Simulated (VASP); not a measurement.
Here is the system:

```yaml
crystal:
  lattice:
    - [0.00000, 3.10151, 3.10151]
    - [3.10151, 0.00000, 3.10151]
    - [3.10151, 3.10151, 0.00000]
  atoms:
    - { symbol: Sr, position: [0.00000, 0.00000, 0.00000] }
    - { symbol: Se, position: [0.50000, 0.50000, 0.50000] }
```

Level of theory: PBEsol GGA, VASP's PBE PAW potentials (set 64) (plane waves; VASP). Run with 400 eV cut-off, Gaussian smearing of 0.050 eV, potentials Sr_sv Se.

### Question
Give the energies of bands 6 to 11 at the high-symmetry points, in eV from the valence-band maximum.

### Answer

```tsv
band	Γ	X	U	L	W
6	0.00	-1.73	-1.63	-2.80	-1.47
7	0.00	-0.59	-1.57	-1.17	-1.38
8	0.00	-0.59	-0.90	-1.17	-1.38
9	2.91	2.02	3.30	4.61	4.50
10	3.91	5.25	6.29	6.00	4.50
11	3.91	5.90	6.40	6.40	5.89
```

The gap is indirect, 2.02 eV, from the valence maximum at Γ to the conduction minimum at X.

The structure was generated: SrSe was put into the rock salt type (Fm-3m), which need not be its known phase. It was relaxed first, which changed the volume by -24 %.
